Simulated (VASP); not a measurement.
OSZICAR of a VASP run on W:

### OSZICAR
```
       N       E                     dE             d eps       ncg     rms          rms(c)
DAV:   1    -0.121644090825E+03   -0.12164E+03   -0.21469E-04  1620   0.650E-02    0.238E-02
DAV:   2    -0.121644172968E+03   -0.82143E-04   -0.10477E-03  1776   0.206E-01    0.526E-02
DAV:   3    -0.121644045519E+03    0.12745E-03   -0.42009E-04  1816   0.143E-01    0.811E-03
DAV:   4    -0.121644046081E+03   -0.56201E-06   -0.20873E-05  1428   0.202E-02    0.479E-03
DAV:   5    -0.121644045868E+03    0.21289E-06   -0.17741E-06  1072   0.947E-03
   1 F= -.12164405E+03 E0= -.12164333E+03  d E =-.216052E-02
```

Q: Which electronic solver shows in the log?

A: It is blocked Davidson (ALGO = Normal, or the opening steps of other solvers). The INCAR had ALGO = Normal.

Q: Can the final energy be trusted as converged?

A: Self-consistency was reached. It stopped with EDIFF = 1E-6, NELM = 100 (PBE GGA, plane waves, VASP's PBE PAW potentials (set 64)).

The cell is a thin slab with vacuum, built from W (bcc): (111) face.
